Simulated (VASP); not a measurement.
Calculation: vdW-DF-cx, VASP's PBE PAW potentials (set 64) (plane waves; VASP 6.6.1).

A VASP calculation is set up with these files.

### KPOINTS
```
Automatic mesh
0
Gamma
7 7 7
0 0 0
```

**POSCAR**
```
TlBr
1
    3.9305820969     0.0000000000     0.0000000000
    0.0000000000     3.9305820969     0.0000000000
    0.0000000000     0.0000000000     3.9305820969
Tl Br
1 1
Direct
  0.0000000000   0.0000000000   0.0000000000
  0.5000000000   0.5000000000   0.5000000000
```

**INCAR**
```
! general
SYSTEM   = TlBr
PREC     = Accurate
ENCUT    = 520
LREAL    = .FALSE.
LASPH    = .TRUE.

! electronic loop
EDIFF    = 1E-7
NELM     = 100
ALGO     = Normal
LMAXMIX  = 4

! smearing
ISMEAR   = 0
SIGMA    = 0.05

! functional
GGA      = CX
LUSE_VDW = .TRUE.
AGGAC    = 0.0

! ions
ISIF     = 2

! output
LWAVE    = .FALSE.
LCHARG   = .FALSE.
```

POTCAR, in this order: Tl_d Br (PBE.64 set). Program: vasp_std.

The resulting files:

**OUTCAR**
```
 ion  position               nearest neighbor table
   1  0.000  0.000  0.000-   2 3.40   2 3.40   2 3.40   2 3.40   2 3.40   2 3.40   2 3.40   2 3.40
  LATTYP: Found a simple cubic cell.
 ALAT       =     3.9305820969
 Subroutine PRICEL returns:
 Original cell was already a primitive cell.
 Subroutine GETGRP returns: Found 48 space group operations
The static configuration has the point symmetry O_h .
The dynamic configuration has the point symmetry O_h .
 Subroutine INISYM returns: Found 48 space group operations
 Subroutine IBZKPT returns following result:
 Found     20 irreducible k-points:

 Following reciprocal coordinates:
            Coordinates               Weight
  0.000000  0.000000  0.000000      1.000000
  0.142857  0.000000  0.000000      6.000000
  0.285714  0.000000  0.000000      6.000000
  0.428571  0.000000  0.000000      6.000000
  0.142857  0.142857  0.000000     12.000000
  0.285714  0.142857  0.000000     24.000000
  0.428571  0.142857  0.000000     24.000000
  0.285714  0.285714  0.000000     12.000000
  0.428571  0.285714  0.000000     24.000000
  0.428571  0.428571  0.000000     12.000000
...
```

### OSZICAR
```
       N       E                     dE             d eps       ncg     rms          rms(c)
DAV:   1     0.103317816617E+03    0.10332E+03   -0.10169E+04   576   0.125E+03
DAV:   2     0.262553937729E+01   -0.10069E+03   -0.97490E+02   680   0.252E+02
DAV:   3    -0.104034804456E+01   -0.36659E+01   -0.36584E+01   608   0.428E+01
DAV:   4    -0.105949335509E+01   -0.19145E-01   -0.19144E-01   668   0.378E+00
DAV:   5    -0.105966795143E+01   -0.17460E-03   -0.17460E-03   638   0.359E-01    0.291E+00
DAV:   6    -0.855005501693E+00    0.20466E+00   -0.37501E-01   608   0.361E+00    0.173E+00
DAV:   7    -0.837095993699E+00    0.17910E-01   -0.12431E-01   602   0.182E+00    0.891E-01
DAV:   8    -0.838391659615E+00   -0.12957E-02   -0.15739E-02   578   0.961E-01    0.138E-01
DAV:   9    -0.838194074104E+00    0.19759E-03   -0.11606E-03   674   0.224E-01    0.626E-02
DAV:  10    -0.838333408027E+00   -0.13933E-03   -0.35081E-04   578   0.113E-01    0.180E-02
DAV:  11    -0.838331765079E+00    0.16429E-05   -0.39252E-05   632   0.488E-02    0.570E-03
DAV:  12    -0.838332586904E+00   -0.82182E-06   -0.31934E-06   596   0.126E-02    0.170E-03
DAV:  13    -0.838332690892E+00   -0.10399E-06   -0.20388E-07   660   0.351E-03    0.544E-04
DAV:  14    -0.838332739878E+00   -0.48986E-07   -0.28728E-08   322   0.126E-03
   1 F= -.83833274E+00 E0= -.83833274E+00  d E =-.455067E-11
```

OUTCAR:
```
------------------------ aborting loop because EDIFF is reached ----------------------------------------
  FORCE on cell =-STRESS in cart. coord.  units (eV):
  Direction    XX          YY          ZZ          XY          YZ          ZX
  --------------------------------------------------------------------------------------
  Total       -0.0206425     -0.0206425     -0.0206425      0.0000000      0.0000000     -0.0000000
  in kB       -0.5446319     -0.5446319     -0.5446319      0.0000000      0.0000000     -0.0000000
  external PRESSURE =      -0.5446319 kB  Pullay stress =       0.0000000 kB
  volume of cell :       60.73
      direct lattice vectors                 reciprocal lattice vectors
     3.930582097  0.000000000  0.000000000     0.254415243  0.000000000  0.000000000
     0.000000000  3.930582097  0.000000000     0.000000000  0.254415243  0.000000000
     0.000000000  0.000000000  3.930582097     0.000000000  0.000000000  0.254415243
  FREE ENERGIE OF THE ION-ELECTRON SYSTEM (eV)
  ---------------------------------------------------
  free  energy   TOTEN  =        -0.8383327399 eV

  energy  without entropy=       -0.8383327399  energy(sigma->0) =       -0.83833274
```
(Selected blocks of OUTCAR.)

The compound is TlBr in the CsCl type structure. It was relaxed first.
